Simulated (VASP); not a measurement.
# CaYbF6 (P4_2/m) in VASP: single point with r2SCAN

Aim: the single point of CaYbF6 with r2SCAN.

Program: VASP 6.6.1. These are calculated values, not measurements. Logs are shortened: lines on timing, memory, paths and dates and some standing lists are left out, and cuts for length are marked.

### Step 1. The structure

The structure is tetragonal, space group P4_2/m (No. 84). Conventional cell: a = 5.221 Å, b = 5.221 Å, c = 7.639 Å, α = 90.00°, β = 90.00°, γ = 90.00°. Ca (site symmetry 2/m) has 6 F at 2.21 to 2.46 Å as nearest neighbours. Around Yb (site symmetry -4) lie 8 F at 2.05 to 2.27 Å. F (site symmetry 1) is surrounded by 1 Yb at 2.05 Å and 1 Ca at 2.21 Å. F (site symmetry m) has 2 Yb at 2.27 Å and 3 F at 2.46 to 2.55 Å and 1 Ca at 2.46 Å as nearest neighbours.

The cell was built by a generator and needn't be a form met in nature.

### Step 2. Single point, r2SCAN

Contents of POSCAR:

```
CaYbF6
1.0
    5.2208328500      0.0000000000      0.0000000000
    0.0000000000      5.2208328500      0.0000000000
    0.0000000000      0.0000000000      7.6391441800
Ca Yb F
2 2 12
Direct
    0.0000000000      0.0000000000      0.5000000000
    0.0000000000      0.0000000000      0.0000000000
    0.5000000000      0.5000000000      0.7500000000
    0.5000000000      0.5000000000      0.2500000000
    0.2103000000      0.2550000000      0.3184000000
    0.7450000000      0.2103000000      0.8184000000
    0.7897000000      0.7450000000      0.3184000000
    0.2550000000      0.7897000000      0.8184000000
    0.7897000000      0.7450000000      0.6816000000
    0.2550000000      0.7897000000      0.1816000000
    0.2103000000      0.2550000000      0.6816000000
    0.7450000000      0.2103000000      0.1816000000
    0.3440000000      0.6769000000      0.5000000000
    0.3231000000      0.3440000000      0.0000000000
    0.6560000000      0.3231000000      0.5000000000
    0.6769000000      0.6560000000      0.0000000000
```

Contents of INCAR.step1:

```
PREC = Accurate
ENCUT = 520
ISMEAR = -1
SIGMA = 0.1
LREAL = Auto
LASPH = True
NELM = 100
NBANDS = 90
GGA = PE
ALGO = Normal
EDIFF = 1E-4
LWAVE = True
LCHARG = False
```

Contents of INCAR.step2:

```
PREC = Accurate
ENCUT = 520
EDIFF = 1E-7
ISMEAR = -1
SIGMA = 0.1
LREAL = Auto
LASPH = True
NELM = 100
ALGO = Normal
ISIF = 2
LWAVE = False
LCHARG = True
METAGGA = R2SCAN
LMIXTAU = True
LELF = True
LVHAR = True
NBANDS = 90
ISTART = 1
```

Contents of KPOINTS:

```
regular mesh
0
Gamma
  4 4 3
```

Potentials or basis: VASP PAW PBE potentials, release 64 (Ca_sv, Yb, F).

Run with:

```
cat potpaw_PBE.64/Ca_sv/POTCAR potpaw_PBE.64/Yb/POTCAR potpaw_PBE.64/F/POTCAR > POTCAR
cp INCAR.step1 INCAR
mpirun -np 1 vasp_std > vasp.out
cp INCAR.step2 INCAR
mpirun -np 1 vasp_std > vasp.out
```

OUTCAR:

```text
PREC = Accurate
   ENCUT = 520
   EDIFF = 1E-7
   ISMEAR = -1
   LREAL = Auto
   LASPH = True
   NELM = 100
   ISIF = 2
   METAGGA = R2SCAN
   ISTART = 1

 ion  position               nearest neighbor table
   1  0.000  0.000  0.500-   5 2.21   7 2.21   9 2.21  11 2.21  13 2.46  15 2.46
   2  0.000  0.000  0.000-   6 2.21   8 2.21  10 2.21  12 2.21  14 2.46  16 2.46
   3  0.500  0.500  0.750-   6 2.05   8 2.05   9 2.05  11 2.05  13 2.27  14 2.27  15 2.27  16 2.27

   4  0.500  0.500  0.250-   5 2.05   7 2.05  10 2.05  12 2.05  13 2.27  14 2.27  15 2.27  16 2.27

   5  0.210  0.255  0.318-   4 2.05   1 2.21
   6  0.745  0.210  0.818-   3 2.05   2 2.21
   7  0.790  0.745  0.318-   4 2.05   1 2.21
   8  0.255  0.790  0.818-   3 2.05   2 2.21
   9  0.790  0.745  0.682-   3 2.05   1 2.21
  10  0.255  0.790  0.182-   4 2.05   2 2.21
  11  0.210  0.255  0.682-   3 2.05   1 2.21
  12  0.745  0.210  0.182-   4 2.05   2 2.21
  13  0.344  0.677  0.500-   3 2.27   4 2.27   1 2.46
  14  0.323  0.344  0.000-   3 2.27   4 2.27   2 2.46
  15  0.656  0.323  0.500-   3 2.27   4 2.27   1 2.46
  16  0.677  0.656  0.000-   3 2.27   4 2.27   2 2.46

  LATTYP: Found a simple tetragonal cell.
 ALAT       =     5.2208328500
 C/A-ratio  =     1.4632041284

  Lattice vectors:

 A1 = (   5.2208328500,   0.0000000000,   0.0000000000)
 A2 = (   0.0000000000,   5.2208328500,   0.0000000000)
 A3 = (   0.0000000000,   0.0000000000,   7.6391441800)

Analysis of symmetry for initial positions (statically):
=====================================================================
 Subroutine PRICEL returns:
 Original cell was already a primitive cell.

 Routine SETGRP: Setting up the symmetry group for a
 simple tetragonal supercell.

 Subroutine GETGRP returns: Found  8 space group operations
 (whereof  4 operations were pure point group operations)
 out of a pool of 16 trial point group operations.

The static configuration has the point symmetry C_2h.
 The point group associated with its full space group is C_4h.

Analysis of symmetry for dynamics (positions and initial velocities):
=====================================================================
 Subroutine PRICEL returns:
 Original cell was already a primitive cell.

 Routine SETGRP: Setting up the symmetry group for a
 simple tetragonal supercell.

 Subroutine GETGRP returns: Found  8 space group operations
 (whereof  4 operations were pure point group operations)
 out of a pool of 16 trial point group operations.

The dynamic configuration has the point symmetry C_2h.
 The point group associated with its full space group is C_4h.

 Subroutine INISYM returns: Found  8 space group operations
 (whereof  4 operations are pure point group operations),
 and found     1 'primitive' translations

----------------------------------------------------------------------------------------

                                     Primitive cell

  volume of cell :     208.2209

  direct lattice vectors                    reciprocal lattice vectors
     5.220832850  0.000000000  0.000000000     0.191540321  0.000000000  0.000000000
     0.000000000  5.220832850  0.000000000     0.000000000  0.191540321  0.000000000
     0.000000000  0.000000000  7.639144180     0.000000000  0.000000000  0.130904716

  length of vectors
     5.220832850  5.220832850  7.639144180     0.191540321  0.191540321  0.130904716

  position of ions in fractional coordinates (direct lattice)
     0.000000000  0.000000000  0.500000000
     0.000000000  0.000000000  0.000000000
     0.500000000  0.500000000  0.750000000
     0.500000000  0.500000000  0.250000000
     0.210300000  0.255000000  0.318400000
     0.745000000  0.210300000  0.818400000
[... 8 lines left out ...]
     0.656000000  0.323100000  0.500000000
     0.676900000  0.656000000  0.000000000

  ion indices of the primitive-cell ions
   primitive index   ion index
                 1           1
                 2           2
                 3           3
                 4           4
                 5           5
                 6           6
[... 8 lines left out ...]
                15          15
                16          16

----------------------------------------------------------------------------------------

 KPOINTS: regular mesh

Automatic generation of k-mesh.
 Grid dimensions read from file:
 generate k-points for:    4    4    3

 Generating k-lattice:

  Cartesian coordinates                     Fractional coordinates (reciprocal lattice)
     0.047885080  0.000000000  0.000000000     0.250000000  0.000000000  0.000000000
     0.000000000  0.047885080  0.000000000     0.000000000  0.250000000  0.000000000
     0.000000000  0.000000000  0.043634905     0.000000000  0.000000000  0.333333333

  Length of vectors
     0.047885080  0.047885080  0.043634905

  Shift w.r.t. Gamma in fractional coordinates (k-lattice)
     0.000000000  0.000000000  0.000000000

 Subroutine IBZKPT returns following result:
 ===========================================

 Found     12 irreducible k-points:

 Following reciprocal coordinates:
            Coordinates               Weight
  0.000000  0.000000  0.000000      1.000000
  0.250000  0.000000  0.000000      4.000000
  0.500000  0.000000  0.000000      2.000000
  0.250000  0.250000  0.000000      4.000000
  0.500000  0.250000  0.000000      4.000000
  0.500000  0.500000  0.000000      1.000000
  0.000000  0.000000  0.333333      2.000000
  0.250000  0.000000  0.333333      8.000000
  0.500000  0.000000  0.333333      4.000000
  0.250000  0.250000  0.333333      8.000000
  0.500000  0.250000  0.333333      8.000000
  0.500000  0.500000  0.333333      2.000000
   k-points           NKPTS =     12   k-points in BZ     NKDIM =     12   number of bands    NBANDS=     90
   number of dos      NEDOS =    301   number of ions     NIONS =     16
   total plane-waves  NPLWV =  96000
   dimension x,y,z NGX =    40 NGY =   40 NGZ =   60
   dimension x,y,z NGXF=    80 NGYF=   80 NGZF=  120
   ions per type =               2   2  12
   NGX,Y,Z   is equivalent  to a cutoff of  12.74, 12.74, 13.06 a.u.
   NGXF,Y,Z  is equivalent  to a cutoff of  25.47, 25.47, 26.11 a.u.
 SYSTEM =  unknown system
   PREC   = accura    normal or accurate (medium, high low for compatibility)
   ISTART =      1    job   : 0-new  1-cont  2-samecut
   ICHARG =      0    charge: 1-file 2-atom 10-const
   ISPIN  =      1    spin polarized calculation?
   LNONCOLLINEAR =      F non collinear calculations
   LSORBIT =      F    spin-orbit coupling
   LASPH  =      T    aspherical Exc in radial PAW
   ENCUT  =  520.0 eV  38.22 Ry    6.18 a.u.   9.71  9.71 14.20*2*pi/ulx,y,z
   NELM   =    100;   NELMIN=  2; NELMDL=  0     # of ELM steps
   EDIFF  = 0.1E-06   stopping-criterion for ELM
   LREAL  =      T    real-space projection
   EDIFFG = 0.1E-05   stopping-criterion for IOM
   NSW    =      0    number of steps for IOM
   IBRION =     -1    ionic relax: 0-MD 1-quasi-New 2-CG
   NFREE  =      0    steps in history (QN), initial steepest desc. (CG)
   ISIF   =      2    stress and relaxation
   ISYM   =      2    0-nonsym 1-usesym 2-fastsym
   POTIM  = 0.5000    time-step for ionic-motion
   TEBEG  =    0.0;   TEEND  =   0.0 temperature during run
   PSTRESS=    0.0 pullay stress
   NELECT =     152.0000    total number of electrons
   NUPDOWN=      -1.0000    fix difference up-down
   EMIN   =  10.00;   EMAX   =-10.00  energy-range for DOS
   EFERMI =   0.00;   METHOD = LEGACY
   ISMEAR =    -1;   SIGMA  =   0.10  broadening in eV -4-tet -1-fermi 0-gaus
   EFERMI_NEDOS =   21; number of points for ismear=-14 and -15
   IALGO  =     38    algorithm
   IMIX   =      4    mixing-type and parameters
     AMIX     =   0.40;   BMIX     =  1.00
     AMIX_MAG =   1.60;   BMIX_MAG =  1.00
  volume/ion in A,a.u.               =      13.01        87.82
  Fermi-wavevector in a.u.,A,eV,Ry     =   1.474058  2.785566 29.563382  2.172847
  Thomas-Fermi vector in A             =   2.588876
   LORBIT       =      0    0 simple, 1 ext, 2 COOP (PROOUT), +10 PAW based schemes
   METAGGA = R2SCAN    functional components
   LHFCALC =     F    Hartree Fock is set to
   AEXX    =    0.0000 exact exchange contribution
   IVDW    =     0    specifies the selected vdW correction
   LEPSILON=     F    determine dielectric tensor
   LRPA    =     F    only Hartree local field effects (RPA)
 non-spin polarized calculation
  energy-cutoff  :      520.00
  volume of cell :      208.22
 maximum number of plane-waves:      5640
 NGX is ok and might be reduce to    40
   NGX = 19   NGY = 19   NGZ = 29

 number of electron     152.0000022 magnetization

 Free energy of the ion-electron system (eV)
  ---------------------------------------------------
  ext. energy  EPLUGINS =         0.00000000
  ---------------------------------------------------
  free energy    TOTEN  =      -177.64248658 eV

  energy without entropy =     -176.74856837  energy(sigma->0) =     -177.19552747

 E-fermi :  -2.3571     XC(G=0): -10.5654

 val. band max:       -2.3575565554   @ k =   0.2500   0.2500   0.0000
 cond. band min:      -2.3344517968   @ k =   0.2500   0.0000   0.0000
 fundamental gap:      0.0231047587
 Fermi energy:        -2.3571173647

 k-point     1 :       0.0000    0.0000    0.0000
  band No.  band energies     occupation
      1     -53.6407      2.00000
      2     -53.6357      2.00000
      3     -39.8607      2.00000
      4     -39.8521      2.00000
      5     -26.1643      2.00000
      6     -26.1643      2.00000
[... 80 lines left out ...]
     87       8.2560      0.00000
     88       8.4264      0.00000

 k-point     2 :       0.2500    0.0000    0.0000
  band No.  band energies     occupation
      1     -53.6407      2.00000
      2     -53.6357      2.00000
      3     -39.8607      2.00000
      4     -39.8520      2.00000
      5     -26.1704      2.00000
      6     -26.1317      2.00000
[... 899 lines left out ...]
     87       8.3333      0.00000
     88       8.5083      0.00000

 k-point    12 :       0.5000    0.5000    0.3333
  band No.  band energies     occupation
      1     -53.6394      2.00000
      2     -53.6369      2.00000
      3     -39.8584      2.00000
      4     -39.8541      2.00000
      5     -26.1423      2.00000
      6     -26.1423      2.00000
[... 80 lines left out ...]
     87       8.4055      0.00000
     88       8.5392      0.00000
 [bands above 88 left out]

------------------------ aborting loop because EDIFF is reached ----------------------------------------

  FORCE on cell =-STRESS in cart. coord.  units (eV):
  Direction    XX          YY          ZZ          XY          YZ          ZX
  --------------------------------------------------------------------------------------
  -------------------------------------------------------------------------------------
  Total        9.8248669      9.8248669      5.5065243      0.0001640      0.0000000      0.0000000
  in kB       75.5984645     75.5984645     42.3705262      0.0012623      0.0000000      0.0000000
  external PRESSURE =      64.5224851 kB  Pullay stress =       0.0000000 kB

 VOLUME and BASIS-vectors are now :
 -----------------------------------------------------------------------------
  energy-cutoff  :      520.00
  volume of cell :      208.22
      direct lattice vectors                 reciprocal lattice vectors
     5.220832850  0.000000000  0.000000000     0.191540321  0.000000000  0.000000000
     0.000000000  5.220832850  0.000000000     0.000000000  0.191540321  0.000000000
     0.000000000  0.000000000  7.639144180     0.000000000  0.000000000  0.130904716

 POSITION                                       TOTAL-FORCE (eV/Angst)
 -----------------------------------------------------------------------------------
      0.00000      0.00000      3.81957         0.000000      0.000000     -0.000000
      0.00000      0.00000      0.00000         0.000000      0.000000     -0.000000
      2.61042      2.61042      5.72936         0.000000      0.000000     -0.000000
      2.61042      2.61042      1.90979         0.000000      0.000000     -0.000000
      1.09794      1.33131      2.43230        -0.693038     -0.554254      0.091532
      3.88952      1.09794      6.25188         0.554254     -0.693038      0.091532
[... 8 lines left out ...]
      3.42487      1.68685      3.81957         0.321716     -0.437225     -0.000000
      3.53398      3.42487      0.00000         0.437225      0.321716     -0.000000
 -----------------------------------------------------------------------------------
    total drift:                               -0.000000     -0.000000     -0.000000

  FREE ENERGIE OF THE ION-ELECTRON SYSTEM (eV)
  ---------------------------------------------------
  free  energy   TOTEN  =      -177.6424865762 eV

  energy  without entropy=     -176.7485683709  energy(sigma->0) =     -177.19552747
```

Run time: 69 min. Hardware: 1 thread of Intel Xeon 6975P-C (Granite Rapids), shared host; peak memory 0.41 GiB.

What came out:

| Quantity | Value |
| --- | --- |
| Free energy | -177.6425 eV |
| Pressure | 6.5 GPa |
| Largest force | 0.892 eV/Å |
| Band gap on the k mesh | none (metal or under the smearing width) |

Forces in eV/Å, atoms in the order of the input:
```
Ca   0.000  0.000  0.000
Ca   0.000  0.000  0.000
Yb   0.000  0.000  0.000
Yb   0.000  0.000  0.000
F   -0.693 -0.554  0.092
F    0.554 -0.693  0.092
F    0.693  0.554  0.092
F   -0.554  0.693  0.092
F    0.693  0.554 -0.092
F   -0.554  0.693 -0.092
F   -0.693 -0.554 -0.092
F    0.554 -0.693 -0.092
F   -0.322  0.437  0.000
F   -0.437 -0.322  0.000
F    0.322 -0.437  0.000
F    0.437  0.322  0.000
```

Levels at points of the mesh, in eV from the Fermi level:
```tsv
k point	band 76	band 77	band 78	band 79	band 80	band 81
(0.00, 0.00, 0.00)	-0.04	0.05	0.05	8.73	9.61	9.71
(0.50, 0.00, 0.00)	-0.07	0.03	0.07	9.32	9.67	9.79
(0.50, 0.50, 0.00)	-0.10	-0.03	-0.03	9.54	9.76	9.99
```

Caveat: the PAW data sets were made with another functional, which shifts forces and pressure a little; without U or exact exchange the f levels are misplaced, which can close gaps and shift moments and volumes.
